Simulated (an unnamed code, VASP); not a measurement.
**Cross-check of Y2SiH2CSe2O2 (1T-SiSe2 under Y2C(OH)2 MXene, AA) between VASP and the unnamed code**

Aim: how closely do two programs agree when they are given the same cell, functional and k mesh? The structure shown is the end of the unnamed-code relaxation below.

Calculated with the unnamed code; plane waves, with VASP 6.6.1 beside it; PBE with D3(BJ).

### Step 1. The starting structure

The cell holds 10 atoms: 2 Se, 1 Si, 2 H, 2 O, 2 Y and 1 C. Cell: a = 3.538 Å, b = 3.538 Å, c = 54.431 Å, α = 90.0°, β = 90.0°, γ = 120.0°. Vacuum lies along c.

### Step 2. The unnamed code: relaxation, PBE with D3(BJ)

The unnamed code runs on its default PAW (the set named soft_2) files.

This run makes the geometry at which the two programs are then compared.

Input file input.yaml:

```yaml
crystal:
  lattice:
    - [3.49388, 0.0, 0.0]
    - [-1.74694, 3.0257888378, 0.0]
    - [0.0, 0.0, 54.4306827292]
  atoms:
    - { symbol: Se, position: [0.6666666667, 0.3333333333, 0.3922420027] }
    - { symbol: Si, position: [0.0, 0.0, 0.4088507395] }
    - { symbol: Se, position: [0.3333333333, 0.6666666667, 0.4254594764] }
    - { symbol: H, position: [0.3333333333, 0.6666666667, 0.4750638515] }
    - { symbol: O, position: [0.3333333333, 0.6666666667, 0.4930684025] }
    - { symbol: "Y", position: [0.6666666667, 0.3333333333, 0.5162003011] }
    - { symbol: C, position: [0.0, 0.0, 0.5414109244] }
    - { symbol: "Y", position: [0.3333333333, 0.6666666667, 0.5666215478] }
    - { symbol: O, position: [0.6666666667, 0.3333333333, 0.5897534464] }
    - { symbol: H, position: [0.6666666667, 0.3333333333, 0.6077579973] }
  periodic: [true, true, false]
kpoints:
  mp_grid: { grid: [12, 12, 1] }
hamiltonian:
  xc: pbe
  dispersion: d3bj
scf:
  occupations: { method: fermi_dirac, width: 0.05 }
  convergence: { dr2_threshold: 1.0e-09 }
relax:
  f_tol: 0.004
  max_steps: 90
  cell: {}
output:
  write_potential: true
  write_density: true
  volumetric_format: npy
```

Started as:

```bash
$ dft run input.yaml --threads 4 --pin off --max-ram 6144MiB --backend cpu --events-out ev --progress --plain --runs-dir out
```

Numbers of over 12 decimals in the logs are rounded to 6 here.

Output:

```text
Warning: relax.cell: scf.convergence.dr2_threshold = 1e-9 eV is looser than the 2.11764549162e-10 eV advised for a relaxation that steers and ends on the stress (1e-10 eV for each atom of the cell: 10, times the square of relax.cell.stress_2d_tol = 0.05 N/m over 21.7 Å (the atoms' height at the walk's start and 5 Å past either face), 2.301e-2 GPa, over a crystal's default 0.05). What an SCF threshold leaves in a stress goes as its square root, and in the free energy as the threshold itself, and one threshold admits the most on a small cell: [figures from the program's tests cut] Set scf.convergence.dr2_threshold to 2.11764549162e-10 eV or tighter. [rest of the remark cut]
Engine: dft, x86_64-unknown-linux-gnu
Pseudopotentials: kind: paw
Pseudopotential: Se, paw, valence charge 16, recommended cutoff 420 eV (normal), Se.paw
Pseudopotential: Si, paw, valence charge 4, recommended cutoff 420 eV (normal), Si.paw
Pseudopotential: H, paw, valence charge 1, recommended cutoff 420 eV (normal), H.paw
Pseudopotential: O, paw, valence charge 6, recommended cutoff 420 eV (normal), O.paw
Pseudopotential: Y, paw, valence charge 11, recommended cutoff 420 eV (normal), Y.paw
Pseudopotential: C, paw, valence charge 4, recommended cutoff 420 eV (normal), C.paw
Functional definition: PBE
  parameter kappa = 0.804
  parameter beta = 0.066725
  exchange = pbe_x(kappa = kappa, mu = beta*pi^2/3)
  correlation = pbe_c(beta = beta)
Crystal: 10 atoms, lattice volume = 575.427 Å³
Basis set: ecut = 420 eV, 11215 PW (Γ), exchange–correlation on 48×48×750 points (8 copies of the dense FFT grid, shifted against one another)
Bands: 48, of which v1, the nominal top of the filled ones, is band 38 counted from 1 (37 counted from 0)
Symmetry: 6 space group operations
Space group: P3m1 (ITA 156), of the structure as read, at distance tolerance 8.3e-5 Å
k-points: 19 of 144 (time reversal used)
Non-local potential: Se, projectors of the file, l = 0: 2, l = 1: 2, l = 2: 3, l = 3: 1
Non-local potential: Si, projectors of the file, l = 0: 2, l = 1: 2, l = 2: 2
Non-local potential: H, projectors of the file, l = 0: 2, l = 1: 1
Non-local potential: O, projectors of the file, l = 0: 2, l = 1: 2, l = 2: 1
Non-local potential: Y, projectors of the file, l = 0: 3, l = 1: 2, l = 2: 2, l = 3: 1
Non-local potential: C, projectors of the file, l = 0: 2, l = 1: 2, l = 2: 1
PAW form: soft (Blöchl's): semilocal exchange-correlation on the pseudo side does not see the compensation charge
PAW one-centre angular grid: Se, 590 points (default); XC on 64 Gauss nodes
PAW one-centre angular grid: Si, 110 points (default); XC on 64 Gauss nodes
PAW one-centre angular grid: H, 110 points (default); XC on 64 Gauss nodes
PAW one-centre angular grid: O, 110 points (default); XC on 64 Gauss nodes
PAW one-centre angular grid: Y, 590 points (default); XC on 64 Gauss nodes
PAW one-centre angular grid: C, 110 points (default); XC on 64 Gauss nodes
Initial density: superposition of atomic densities (neutral atoms: chi_scale 0, normalization atom), corrected by the library's trained network
Initial wavefunctions: pseudopotential atomic-orbital guess
Functional: x = pbe(κ = 0.804, μ = 0.219515), c = pbe(β = 0.066725)
SCF iter   1: F=—  HF=-20693.228317 eV  |F-HF|=—  |Δ(HF+E_count)|=         —  Δρ=2.23e-3  dr2=4.43e-1  ethr=1.77e-3  ⟨swp⟩=15.6  Hψ=6098  notcnv=0  defer=23
preconditioner: auto → LDOS  [metal: Δε(μ)=0.135 eV  Ē_g=9.146 eV  σ=0.050 eV  W_gap=0.47  n_scr=32 (ndim 8)  ℏωp=9.2 eV  f_vac=0.733  D(μ)=0.20/eV (n_scr^D=4)  β→1.0]
SCF iter   2: F=—  HF=-20693.268114 eV  |F-HF|=—  |Δ(HF+E_count)|=   3.98e-2  Δρ=4.48e-3  dr2=4.51e0  ethr=5.82e-4  ⟨swp⟩=4.9  Hψ=1796  notcnv=0  defer=53  recentre
SCF iter   3: F=—  HF=-20693.213156 eV  |F-HF|=—  |Δ(HF+E_count)|=   5.50e-2  Δρ=1.47e-3  dr2=3.36e-1  ethr=5.82e-4  ⟨swp⟩=4.4  Hψ=1611  notcnv=0  defer=49
SCF iter   4: F=—  HF=-20693.198256 eV  |F-HF|=—  |Δ(HF+E_count)|=   1.49e-2  Δρ=8.35e-4  dr2=6.14e-2  ethr=4.42e-4  ⟨swp⟩=4.3  Hψ=1378  notcnv=0  defer=51
SCF iter   5: F=—  HF=-20693.192453 eV  |F-HF|=—  |Δ(HF+E_count)|=   5.80e-3  Δρ=3.90e-4  dr2=3.40e-2  ethr=8.08e-5  ⟨swp⟩=3.7  Hψ=1613  notcnv=0  defer=52
SCF iter   6: F=—  HF=-20693.191670 eV  |F-HF|=—  |Δ(HF+E_count)|=   7.83e-4  Δρ=2.06e-4  dr2=8.99e-3  ethr=4.47e-5  ⟨swp⟩=1.8  Hψ=1004  notcnv=0  defer=52
[...]
iter 6 met the thresholds in force, and the SCF goes on: an eigenvalue changes by 4.09 meV, over its tolerance of 1.10 meV (output.eigenvalues, Limitations)
SCF iter   6: F=-20697.258745 eV  HF=-20697.258745 eV  |F-HF|=1.52e-7  |Δ(HF+E_count)|=   2.79e-6  Δρ=1.45e-7  dr2=2.17e-10  ethr=1.32e-12  ⟨swp⟩=19.3  Hψ=8191  notcnv=0
SCF iter   7: F=-20697.258745 eV  HF=-20697.258745 eV  |F-HF|=3.87e-9  |Δ(HF+E_count)|=   1.48e-7  Δρ=3.53e-8  dr2=2.92e-11  ethr=1.00e-12  ⟨swp⟩=12.4  Hψ=5932  notcnv=0
SCF 13 converged in 7 iterations: F = -20697.258745 eV  dr2 = 2.92e-11
relax step  13: F+E_penalty+E_count = -20697.25874484 eV  Δ(F+E_penalty+E_count) = -1.122e-4 eV  max|allowed force component| = 3.967e-3 eV/Å  Δτ_max = 0.0000 Å  P = +0.009 N/m  Ω = 589.891 Å³  fix = [c, alpha, beta]  reactions: c +0.000 N/m  stress off target by 8.55e-3 N/m on what of the cell is left free  SCF on the basis re-selected at this cell (its energy is not comparable with the rows above)  (7 SCF iters)
basis re-selected at this cell: Δ(F+E_penalty+E_count) = -1.122e-4 eV, ΔP = +0.001 N/m vs the last step (what re-selecting the basis moved, of the pressure what is left beyond the Pulay correction that the steps carried, after the strain that the cell walked since its last selection, with what the two solves' SCF thresholds leave and, on support functions, any second-order correction that the steps lacked; it is no m [...]
WARN: The output density's exchange-correlation potential varies sharply where the density is thin. Do not read a vacuum level from v_tot or v_xc, or from such a field of the output density. On a cell that repeats whose density bears no net charge and no dipole along the vacuum's axis use v_es (v_loc + v_h of the components); under efield.dipole_correction with no amplitude use v_es + v_field, which holds any externa [...]
SCF converged after 7 iterations
an eigenvalue changed by more than its tolerance at an iteration that met the thresholds in force, so the SCF went on 1 time: the last check found none over its tolerance
Free energy (F): -20697.258745 eV
Harris-Foulkes:  -20697.258745 eV  (|F-HF|=3.87e-9)
Internal energy: -20697.240475 eV  (E = F + TS)
E sigma→0 (E₀):  -20697.249610 eV
Entropy (-TS):   -0.018270 eV (-1.827 meV/atom)
Fermi energy:    -3.259885 eV
--- Per-component energies (eV) ---
  E_band       = -1900.281212
  E_kinetic    = 1360.883160
  E_local      = -437574.497843  (includes V_loc(G=0)·N_el)
  E_nonlocal   = -942.131446
  E_hartree    = 217961.618331
  E_xc         = -827.906897
  E_vxc        = -917.645150  (∫ρ·V_xc dr)
  E_paw        = -10402.162084  (= ΣΔE_a)
  E_vpaw       = 249.870263  (= ΣTr[D̂ρ^β])
  E_aug_tail   = 0.001285  (compensation charges beyond the density's cutoff)
  E_ewald      = 209728.900401
  E_disp       = -1.945381  (pairwise vdW)
  E_smearing   = -0.018270  (= −TS)
  E_closure    = -0.000000  (closes the sum)
  Σ components = -20697.258745   (vs F -20697.258745, Δ=0.00e0)
--- Forces (eV/Å), atoms counted from 1 ---
  atom   1  Se     0.00000000     0.00000000     0.00165427
  atom   2  Si    -0.00000000     0.00000000    -0.00047978
  atom   3  Se    -0.00000000    -0.00000000    -0.00065533
  atom   4  H      0.00000000     0.00000000    -0.00061124
  atom   5  O     -0.00000000    -0.00000000     0.00071745
  atom   6  Y     -0.00000000    -0.00000000    -0.00264361
  atom   7  C      0.00000000     0.00000000     0.00396777
  atom   8  Y      0.00000000     0.00000000    -0.00366980
  atom   9  O      0.00000000     0.00000000     0.00090477
  atom  10  H      0.00000000     0.00000000     0.00081890
  max |Σ_I F_I| component: 3.40e-6 eV/Å
--- 2D stress c σ (N/m, compression-positive) ---
        0.008546       0.000000       0.000000
        0.000000       0.008546      -0.000000
        0.000000      -0.000000       0.000000
  P = ½ c Tr σ = 0.0085 N/m
--- Band table (eV; the first three rows and the last of 19) ---
  k-point 0: bands = [... 34 lower, -4.5768, -4.5768, -3.1573, -3.1573, -2.7135, -2.1482, -1.4876, -0.8745, ... 6 higher]
  k-point 1: bands = [... 34 lower, -4.7233, -4.3027, -3.4321, -3.1996, -2.5866, -1.6042, -1.3757, -0.7632, ... 6 higher]
  k-point 2: bands = [... 34 lower, -4.4863, -4.2393, -3.9474, -3.2885, -2.2965, -1.5402, -1.0469, -0.8910, ... 6 higher]
  k-point 18: bands = [... 34 lower, -5.3039, -4.6140, -4.5487, -3.9528, -2.1086, 0.1166, 0.4541, 0.6404, ... 6 higher]
  the weakly bound empty levels are not read free of the cell's end (no_gap_told)
--- Relaxed structure (11 steps of the walk, 10 accepted, 2 SCFs on fresh bases) ---
  F+E_penalty+E_count = -20697.25874484 eV   max|allowed force component| = 3.967e-3 eV/Å   (the final SCF, on the basis selected at the relaxed cell)
  cell:  # Å, volume = 589.8915 Å³
    - [3.537520, 0, 0]
    - [-1.768760, 3.063582, 0]
    - [0, 0, 54.4306827292]
  atoms:
    - { symbol: Se, position: [0.666667, 0.333333, 0.380852] }
    - { symbol: Si, position: [-7.434016766450164e-19, -1.4868033532900178e-18, 0.406617] }
    - { symbol: Se, position: [0.333333, 0.666667, 0.432916] }
    - { symbol: H, position: [0.333333, 0.666667, 0.475884] }
    - { symbol: O, position: [0.333333, 0.666667, 0.493962] }
    - { symbol: Y, position: [0.666667, 0.333333, 0.515749] }
    - { symbol: C, position: [2.954861528106223e-19, 5.909723056211867e-19, 0.542299] }
    - { symbol: Y, position: [0.333333, 0.666667, 0.567416] }
    - { symbol: O, position: [0.666667, 0.333333, 0.591473] }
    - { symbol: H, position: [0.666667, 0.333333, 0.609261] }
```

Run time: 2.7 min. Hardware: 4 threads of Intel Xeon Platinum 8488C (Sapphire Rapids), shared host; peak memory 1.3 GiB.

(Part 1 of 2 ends here.)

[Lines on the potential files, build, host, timing and source positions are cut from VASP's logs without a mark.]

[Logs are printed without paths, hosts, clocks, repeated set-up lines and the standing remarks that a program may print on its own settings, such as how far it seeks lower states.]

[Hosts, paths, dates, database ids (printed as entryN), source tags and the programs' standing remarks are cut or masked in the printed files.]

[VASP runs that did not converge can be left out without a line of their own.]
